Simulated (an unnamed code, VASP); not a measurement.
# GeWAu (GeWAu in the AlB2 type): VASP beside the unnamed code, part 2 of 2

Wanted: the spread between two codes on one cell, functional and k mesh. The cell is generated by rule, not measured, and may not be a known phase. Of the first pair: The cell is taken from a series of runs on this material, whose earlier steps may have relaxed, scaled, displaced or heated it; both programs get it as it stands.

VASP 6.6.1 and the unnamed code.

So far: The structure; the unnamed code: relaxation of cell and atoms, PBEsol, pair 1; VASP: relaxation of cell and atoms, PBEsol, pair 1; Comparison.

## Step 5: VASP: relaxation of cell and atoms, PBEsol, pair 2

Level of this step: PBEsol; plane waves and PAW (W, Ge_d, Au); invented cell (VASP).

The relaxed volume is the usual yardstick between codes: in a stiff, nearly cubic crystal its relative difference is about their pressure difference at one cell divided by the bulk modulus.

The input, INCAR:

```
SYSTEM = GeWAu
PREC = Accurate
ENCUT = 600
EDIFF = 1E-07
NELM = 120
ISMEAR = 1
SIGMA = 0.2
LREAL = .FALSE.
ALGO = Normal
GGA = PS
NBANDS = 21
LASPH = .TRUE.
LORBIT = 11
LWAVE = .FALSE.
LCHARG = .FALSE.
ISIF = 3
IBRION = 2
NSW = 80
EDIFFG = -0.005
GGA_COMPAT = .FALSE.
NELMIN = 4
KPAR = 2
```

The input, POSCAR:

```
GeWAu
1.0
    4.4854190000      0.0000000000      0.0000000000
   -2.2427100000      3.8844870000      0.0000000000
    0.0000000000      0.0000000000      2.7335770000
W Ge Au
1 1 1
Direct
    0.0000000000      0.0000000000      0.0000000000
    0.3333333333      0.6666666667      0.5000000000
    0.6666666667      0.3333333333      0.5000000000
```

The input, KPOINTS:

```
Automatic mesh
0
Gamma
9 9 9
0 0 0
```

Potentials, in the order of the species: W, Ge_d and Au (PBE family, release 64).

Run with:

```sh
mpirun -np 2 vasp_std
```

Numbers of over 12 decimals in the logs are rounded to 6 here.

The program printed:

```text
[banner, memory and clock lines left out]
running    2 mpi-ranks, on    1 nodes
[...]
[... a notice as in an earlier step ...]

 LDA part: xc-table for (Slater+PW92), standard interpolation
 POSCAR, INCAR and KPOINTS ok, starting setup
[...]
entering main loop
       N       E                     dE             d eps       ncg     rms          rms(c)
DAV:   1     0.253002102659E+03    0.25300E+03   -0.16019E+04  3057   0.344E+03
DAV:   2     0.101579917624E+02   -0.24284E+03   -0.23063E+03  2627   0.782E+02
DAV:   3    -0.217904931617E+02   -0.31948E+02   -0.30666E+02  2952   0.150E+02
DAV:   4    -0.229437160708E+02   -0.11532E+01   -0.11430E+01  2937   0.308E+01
[...]
DAV:  13    -0.212678474372E+02    0.38939E-07   -0.19637E-06  2879   0.151E-02    0.481E-03
DAV:  14    -0.212678476687E+02   -0.23150E-06   -0.54398E-07  3033   0.117E-02    0.944E-04
DAV:  15    -0.212678476354E+02    0.33338E-07   -0.27802E-08  1495   0.194E-03
   1 F= -.21267848E+02 E0= -.21268003E+02  d E =-.212678E+02
[... from here on, the cycles between the ionic steps are left out ...]
   2 F= -.21265879E+02 E0= -.21266174E+02  d E =0.196891E-02
   3 F= -.21268654E+02 E0= -.21268860E+02  d E =-.806452E-03
   4 F= -.21268654E+02 E0= -.21268861E+02  d E =-.806231E-03
   5 F= -.21268726E+02 E0= -.21268921E+02  d E =-.725290E-04
 trial-energy change:   -0.000073  1 .order   -0.000074   -0.000140   -0.000009
 step:   0.9356(harm=  0.9302)  dis= 0.00000  next Energy=   -21.268727 (dE=-0.729E-04)
 reached required accuracy - stopping structural energy minimisation
```

Parts of OUTCAR (step 5):

```text
  Total        0.0130834      0.0130834      0.0110242     -0.0000000      0.0000000      0.0000000
  in kB        0.4420435      0.4420435      0.3724707     -0.0000001      0.0000000      0.0000000
  external PRESSURE =       0.4188526 kB  Pullay stress =       0.0000000 kB

 POSITION                                       TOTAL-FORCE (eV/Angst)
 -----------------------------------------------------------------------------------
      4.48367      0.00000      0.00000         0.000000     -0.000000     -0.000000
     -0.00000      2.58865      1.36188         0.000000      0.000000      0.000000
      2.24183      1.29432      1.36188        -0.000000     -0.000000     -0.000000
 -----------------------------------------------------------------------------------
    total drift:                                0.000003      0.000002     -0.000000

  FREE ENERGIE OF THE ION-ELECTRON SYSTEM (eV)
  ---------------------------------------------------
  free  energy   TOTEN  =       -21.2687263952 eV

  energy  without entropy=      -21.2693089119  energy(sigma->0) =      -21.26892057

[... 1 part as in an earlier step ...]

[... 3 further parts left out ...]
[key lines of the parts left out:]
E-fermi :   9.4047
```

## Step 6: unnamed code: relaxation of cell and atoms, PBEsol, pair 2

The same cell, functional, mesh and smearing now go to the unnamed code, which takes its cutoff from its data sets.

The cell is taken from a series of runs on this material, whose earlier steps may have relaxed, scaled, displaced or heated it; both programs get it as it stands.

The input, input.yaml:

```yaml
crystal:
  lattice:
    - [4.4854192309, 0.0, 0.0]
    - [-2.2427096155, 3.8844870006, 0.0]
    - [0.0, 0.0, 2.7335767402]
  atoms:
    - { symbol: W, position: [0.0, 0.0, 0.0] }
    - { symbol: Ge, position: [0.3333333333, 0.6666666667, 0.5] }
    - { symbol: Au, position: [0.6666666667, 0.3333333333, 0.5] }
kpoints:
  mp_grid: { grid: [9, 9, 9] }
hamiltonian:
  xc: pbesol
  pseudopotentials: { kind: paw, paw: { folder: soft_1 }, xc_functional: pbe }
scf:
  occupations: { method: methfessel_paxton, width: 0.2 }
output:
  forces: true
  stress: true
  eigenvalues: true
relax:
  adjacent_minimum: "off"
  f_tol: 0.001
  max_steps: 60
  cell: { stress_tol: 0.01 }
```

Run with:

```sh
dft run input.yaml --threads 4 --pin off --max-ram 12288MiB --backend cpu --events-out ev --progress --plain --runs-dir out
```

The program printed:

```text
[...]
Crystal: 3 atoms, lattice volume = 47.629 Å³
Basis set: ecut = 420 eV, 939 PW (Γ), exchange–correlation on 60×60×40 points (8 copies of the dense FFT grid, shifted against one another)
Bands: 29, of which v1, the nominal top of the filled ones, is band 24 counted from 1 (23 counted from 0)
Symmetry: 12 space group operations
[...]
k-points: 60 of 729 (time reversal used)
[...]
--- Relaxed structure (4 steps of the walk, 3 accepted, 1 SCFs on fresh bases) ---
[...]
cell:  # Å, volume = 47.6385 Å³
    - [4.490602, 2.8900795935215097e-11, 0]
    - [-2.245301, 3.888976, 0]
    - [0, 0, 2.727833]
  atoms:
    - { symbol: W, position: [0, 0, 0] }
    - { symbol: Ge, position: [0.333333, 0.666667, 0.500000] }
    - { symbol: Au, position: [0.666667, 0.333333, 0.500000] }
[key lines of the parts left out:]
SCF converged after 4 iterations
Free energy (F): -27518.472116 eV
Fermi energy:    19.873700 eV
P = ⅓ Tr σ = -0.0012 GPa (-0.012 kbar)
```

Elapsed: 10 s, on 4 threads of Arm Neoverse V2, shared host; peak memory 0.45 GiB.

## Step 7: Differences

What differs besides the data sets and the points named for the pairs above, as far as they apply: the data sets hold 47 valence electrons in the unnamed code (on its PAW soft_1 files) and 31 in VASP. Total energies have different zeros and are not compared.

Both answers:

```tsv
quantity	unnamed code	VASP	difference
volume (Å³)	47.64	47.42	+0.46 %
edge a after relaxation, in the typed setting (Å)	4.491	4.484	+0.15 %
edge c after relaxation, in the typed setting (Å)	2.728	2.724	+0.15 %
```

## Step 8: VASP: relaxation of cell and atoms, PBEsol, pair 3

The relaxed volume is the usual yardstick between codes: in a stiff, nearly cubic crystal its relative difference is about their pressure difference at one cell divided by the bulk modulus. Its start cell is another than that of the pair before, and may be another structure of the material.

Changes to INCAR since step 5:

```diff
@@ -5,4 +5,4 @@
 NELM = 120
-ISMEAR = 1
-SIGMA = 0.2
+ISMEAR = 0
+SIGMA = 0.1
 LREAL = .FALSE.
```

The input, POSCAR:

```
GeWAu
1.0
    4.4771415462      0.0000000844      0.0000000000
   -2.2385701309      3.8773185931      0.0000000000
    0.0000000000      0.0000000000      2.7309175137
W Ge Au
1 1 1
Direct
    0.0000000000      0.0000000000      0.0000000000
    0.3333333333      0.6666666667      0.5000000000
    0.6666666667      0.3333333333      0.5000000000
```

The input, KPOINTS:

```
Automatic mesh
0
Gamma
9 9 8
0 0 0
```

Run with:

```sh
mpirun -np 2 vasp_std
```

The program printed:

```text
[... set-up lines as in an earlier step ...]
 entering main loop
       N       E                     dE             d eps       ncg     rms          rms(c)
DAV:   1     0.251382425003E+03    0.25138E+03   -0.15915E+04  3037   0.344E+03
DAV:   2     0.946379565638E+01   -0.24192E+03   -0.22988E+03  2608   0.771E+02
DAV:   3    -0.218330092393E+02   -0.31297E+02   -0.30178E+02  2941   0.149E+02
DAV:   4    -0.229523808825E+02   -0.11194E+01   -0.11109E+01  3003   0.306E+01
[...]
DAV:  13    -0.212651822938E+02    0.65847E-07   -0.19624E-06  2891   0.155E-02    0.453E-03
DAV:  14    -0.212651825190E+02   -0.22519E-06   -0.49507E-07  2766   0.117E-02    0.899E-04
DAV:  15    -0.212651824930E+02    0.26062E-07   -0.36537E-08  1547   0.202E-03
   1 F= -.21265182E+02 E0= -.21259484E+02  d E =-.212652E+02
[...]
N       E                     dE             d eps       ncg     rms          rms(c)
DAV:   1    -0.212652912963E+02   -0.10878E-03   -0.22616E-03  3085   0.555E-01    0.628E-02
[...]
DAV:   4    -0.212651870402E+02    0.70723E-05   -0.92993E-06  3654   0.374E-02    0.690E-03
DAV:   5    -0.212651862780E+02    0.76215E-06   -0.83334E-07  3349   0.849E-03    0.273E-03
DAV:   6    -0.212651861287E+02    0.14929E-06   -0.80759E-08  1416   0.461E-03    0.630E-04
DAV:   7    -0.212651861056E+02    0.23166E-07   -0.14295E-08  1360   0.177E-03
   2 F= -.21265186E+02 E0= -.21259475E+02  d E =-.361260E-05
 trial-energy change:   -0.000004  1 .order   -0.000004   -0.000014    0.000006
 step:   0.6792(harm=  0.7097)  dis= 0.00000  next Energy=   -21.265187 (dE=-0.453E-05)
[...]
N       E                     dE             d eps       ncg     rms          rms(c)
DAV:   1    -0.212651976779E+02   -0.11549E-04   -0.23250E-04  3065   0.178E-01    0.202E-02
DAV:   2    -0.212651893406E+02    0.83373E-05   -0.20430E-05  3067   0.579E-02    0.146E-02
DAV:   3    -0.212651877136E+02    0.16271E-05   -0.21459E-06  3350   0.180E-02    0.558E-03
DAV:   4    -0.212651871141E+02    0.59942E-06   -0.95393E-07  3620   0.120E-02    0.220E-03
DAV:   5    -0.212651871305E+02   -0.16405E-07   -0.70315E-08  1378   0.272E-03
   3 F= -.21265187E+02 E0= -.21259480E+02  d E =-.463758E-05
[...]
reached required accuracy - stopping structural energy minimisation
```

Parts of OUTCAR (step 8):

```text
  Total        0.0016920      0.0016920     -0.0096736      0.0000000      0.0000000     -0.0000000
  in kB        0.0571643      0.0571643     -0.3268265      0.0000000      0.0000000     -0.0000000
  external PRESSURE =      -0.0708327 kB  Pullay stress =       0.0000000 kB

 POSITION                                       TOTAL-FORCE (eV/Angst)
 -----------------------------------------------------------------------------------
      0.00000      0.00000      2.73064         0.000000     -0.000000      0.000000
      0.00000      2.58543      1.36532        -0.000000      0.000000      0.000000
      2.23905      1.29272      1.36532         0.000000      0.000000      0.000000
 -----------------------------------------------------------------------------------
    total drift:                               -0.000007      0.000003     -0.000000

  FREE ENERGIE OF THE ION-ELECTRON SYSTEM (eV)
  ---------------------------------------------------
  free  energy   TOTEN  =       -21.2651871305 eV

  energy  without entropy=      -21.2537723503  energy(sigma->0) =      -21.25947974

[... 2 parts as in an earlier step ...]

[... 2 further parts left out ...]
[key lines of the parts left out:]
E-fermi :   9.3960
```

## Step 9: unnamed code: relaxation of cell and atoms, PBEsol, pair 3

Its own start cell and the same functional, mesh and smearing now go to the unnamed code, which takes its cutoff from its data sets.

The two relaxations start from unlike cells of this crystal, so only their ends are compared.

input.yaml, the sections that differ from step 6:

```yaml
crystal:
  lattice:
    - [3.93384, 0.0, 0.0]
    - [-1.96692, 3.4068, 0.0]
    - [0.0, 0.0, 4.13053]
  atoms:
    - { symbol: W, position: [0.0, 0.0, 0.0] }
    - { symbol: Ge, position: [0.33333333, 0.66666667, 0.5] }
    - { symbol: Au, position: [0.66666667, 0.33333333, 0.5] }
kpoints:
  mp_grid: { grid: [9, 9, 8] }
scf:
  occupations: { method: gaussian, width: 0.1 }
relax:
  adjacent_minimum: "off"
  f_tol: 0.005
  max_steps: 80
  cell: { stress_tol: 0.05 }
# hamiltonian, output: as in step 6
```

Run with:

```sh
dft run input.yaml --threads 4 --pin off --max-ram 12288MiB --backend cpu --events-out ev --progress --plain --runs-dir out
```

The program printed:

```text
[...]
Crystal: 3 atoms, lattice volume = 55.357 Å³
Basis set: ecut = 420 eV, 1105 PW (Γ), exchange–correlation on 54×54×60 points (8 copies of the dense FFT grid, shifted against one another)
Bands: 29, of which v1, the nominal top of the filled ones, is band 24 counted from 1 (23 counted from 0)
Symmetry: 12 space group operations
[...]
k-points: 60 of 648 (time reversal used)
[...]
--- Relaxed structure (14 steps of the walk, 12 accepted, 2 SCFs on fresh bases) ---
[...]
cell:  # Å, volume = 47.6206 Å³
    - [4.483879, 3.0533474863679884e-17, 1.4415086685505703e-17]
    - [-2.241940, 3.883153, -7.207543342752845e-18]
    - [1.5135845629830867e-17, 0, 2.734996]
  atoms:
    - { symbol: W, position: [0, 0, 0] }
    - { symbol: Ge, position: [0.333333, 0.666667, 0.5] }
    - { symbol: Au, position: [0.666667, 0.333333, 0.5] }
[key lines of the parts left out:]
SCF converged after 7 iterations
Free energy (F): -27518.468234 eV
Fermi energy:    19.876970 eV
P = ⅓ Tr σ = 0.0030 GPa (0.030 kbar)
```

The job ended after 42 s (4 threads of Arm Neoverse V2, shared host; peak memory 0.46 GiB).

## Step 10: Comparison

What differs besides the data sets and the points named for the pairs above, as far as they apply: the data sets hold 47 valence electrons in the unnamed code (on its PAW soft_1 files) and 31 in VASP. Total energies have different zeros and are not compared.

Both answers:

```tsv
quantity	unnamed code	VASP	difference
volume (Å³)	47.62	47.42	+0.42 %
edge a after relaxation, in the typed setting (Å)	4.484	4.478	+0.13 %
edge c after relaxation, in the typed setting (Å)	2.735	2.731	+0.16 %
```

## Step 11: Outcome

```json
{
  "difference in volume (relaxation of cell and atoms, PBEsol, pair 1)": "0.43 %",
  "difference in volume (relaxation of cell and atoms, PBEsol, pair 2)": "0.46 %",
  "difference in volume (relaxation of cell and atoms, PBEsol, pair 3)": "0.42 %"
}
```

**Reading.** The difference in volume is 0.46 % (relaxation of cell and atoms, PBEsol, pair 2), within the 1.2 % picked in this series as the mark of a large difference, as far as the stopping tolerances let one tell. The data sets hold unlike numbers of valence electrons (47 in the unnamed code and 31 in VASP), so part of the differences may come from the potentials. How closely two codes agree says nothing of how well the functional describes the real material.

[Lines on the potential files, build, host, timing and source positions are cut from VASP's logs without a mark.]

[Logs are printed without paths, hosts, clocks, repeated set-up lines and the standing remarks that a program may print on its own settings, such as how far it seeks lower states.]

[Hosts, paths, dates, database ids (printed as entryN), source tags and the programs' standing remarks are cut or masked in the printed files.]

[VASP runs that did not converge can be left out without a line of their own.]
